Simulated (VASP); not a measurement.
These are PBE GGA, VASP's PBE PAW potentials (set 64) (plane waves; VASP) values and carry that method's errors.

VASP ran on this input.

**INCAR**
```
ALGO=Normal
EDIFF=1E-7
ENCUT=480
GGA=PE
ISIF=2
ISMEAR=0
LASPH=T
LCHARG=F
LMAXMIX=4
LREAL=F
LWAVE=F
NELM=100
PREC=Accurate
SIGMA=0.05
SYSTEM=CsBr
```

### KPOINTS
```
Automatic mesh
0
Gamma
  6 6 6
0 0 0
```

**POSCAR**
```
CsBr
1.0
  4.4303204551   0.0000000000   0.0000000000
  0.0000000000   4.3864558961   0.0000000000
  0.0000000000   0.0000000000   4.4303204551
Cs Br
1 1
Cart
  0.0000000000   0.0000000000   0.0000000000
  2.2151602276   2.1932279481   2.2151602276
```

POTCAR, in this order: Cs_sv Br (PBE.64 set). Program: vasp_std.

Question: Estimate the energy per atom (σ→0).

Answer: 
| Item | Value |
|---|---|
| energy per atom (σ→0) | -3012 meV/atom |

File OSZICAR:
```
...
DAV:   7    -0.601986634822E+01    0.42042E-01   -0.18778E-01  1176   0.218E+00    0.597E-01
DAV:   8    -0.602278175972E+01   -0.29154E-02   -0.13378E-02  1116   0.817E-01    0.990E-02
DAV:   9    -0.602326759566E+01   -0.48584E-03   -0.26351E-03  1124   0.309E-01    0.822E-02
DAV:  10    -0.602331334458E+01   -0.45749E-04   -0.18524E-04  1148   0.109E-01    0.112E-02
DAV:  11    -0.602331914610E+01   -0.58015E-05   -0.36103E-05  1172   0.366E-02    0.480E-03
DAV:  12    -0.602331919630E+01   -0.50202E-07   -0.78979E-06  1164   0.173E-02    0.123E-03
DAV:  13    -0.602331920480E+01   -0.84978E-08   -0.19278E-07  1124   0.344E-03
   1 F= -.60233192E+01 E0= -.60233192E+01  d E =-.162905E-10
```

The compound is CsBr in the CsCl type structure. This cell was strained or had an atom moved on purpose.
